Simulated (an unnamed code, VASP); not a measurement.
## Two plane-wave programs on LiBeAl

The input INCAR:

```
SYSTEM = LiBeAl
ALGO = Normal ; EDIFF = 1E-6
EDIFFG = -0.01 ; ENCUT = 600
GGA = PE ; IBRION = 2
ISIF = 3 ; ISMEAR = 0
LASPH = .True. ; LCHARG = .False.
LREAL = .False. ; LWAVE = .False.
NELM = 100 ; NSW = 100
PREC = Accurate ; SIGMA = 0.1
```

KPOINTS

```
k-points
0
Gamma
  18 18 8
  0 0 0
```

POSCAR

```
LiBeAl
1.0
    2.7199855831      0.0000000000      0.0000000000
   -1.3599927915      2.3555766129      0.0000000000
    0.0000000000      0.0000000000      6.4318757054
Li Be Al
1 1 1
Direct
    0.6666666667      0.3333333333      0.6615320722
    0.0000000000      0.0000000000      0.9952265023
    0.3333333333      0.6666666667      0.2984343955
```

Input for the unnamed code:

```yaml
crystal:
  lattice:
    - [2.7199855831, 0.0, 0.0]
    - [-1.3599927915, 2.3555766129, 0.0]
    - [0.0, 0.0, 6.4318757054]
  atoms:
    - { symbol: Li, position: [0.6666666667, 0.3333333333, 0.6615320722] }
    - { symbol: Be, position: [0.0, 0.0, 0.9952265023] }
    - { symbol: Al, position: [0.3333333333, 0.6666666667, 0.2984343955] }
basis:
  ecutwfc: 420
kpoints:
  mp_grid: { grid: [18, 18, 8] }
hamiltonian:
  xc: pbe
scf:
  occupations: { method: gaussian, width: 0.1 }
output:
  forces: true
  stress: true
  eigenvalues: true
relax:
  adjacent_minimum: "off"
  f_tol: 0.01
  max_steps: 80
  cell: { stress_tol: 0.05 }
```

Alike in both runs: task relaxation of cell and atoms; functional PBE; k mesh 18 × 18 × 8; occupations gaussian, width 0.1 eV; no spin polarisation.

```csv
,VASP,unnamed code
version,VASP 6.6.1,unnamed code
potentials or method,"VASP PAW PBE potentials, release 64 (Li_sv, Be, Al)","scalar-relativistic, plane waves, PAW"
plane-wave cutoff (eV),600,420
valence electrons in the cell,8,8
```

The unnamed code gave:

- gap on the k mesh at the Fermi level, each at its own relaxed structure (eV): none
- relaxed volume (Å³/atom): 13.58
- relaxed cell length with the largest relative difference (Å): 2.694
- energy change over the relaxation (meV/atom): -3

Task: Estimate VASP's values.

Result: gap on the k mesh at the Fermi level, each at its own relaxed structure (eV): none; relaxed volume (Å³/atom): 13.56; relaxed cell length with the largest relative difference (Å): 2.692; energy change over the relaxation (meV/atom): -3.

A gap of «none» marks a metal or a gap that the smearing closes.

Caveats: the cutoff is under 1.25 times the usual one of these potentials, so pressure, stress and relaxed cells hold a basis-set (Pulay) error (VASP).

Run times:

|  | unnamed code | VASP |
| --- | --- | --- |
| wall time | 87 s | not given |
| run on | 1 thread | 1 core |
| processor | Intel Xeon at 2.7 GHz | Intel Xeon 6975P-C (Granite Rapids) |
| launch command | `dft run input.yaml --threads 1 --pin off --max-ram 2560MiB --backend cpu --events-out ev --progress --plain --runs-dir out` | `mpirun -np 1 vasp_std > vasp.out` |

Each run was timed once on a host shared with other jobs, which can slow it. The unnamed code's time covers its whole relaxation, of 5 steps. The unnamed code was a development build. These times show the scale of the cost.
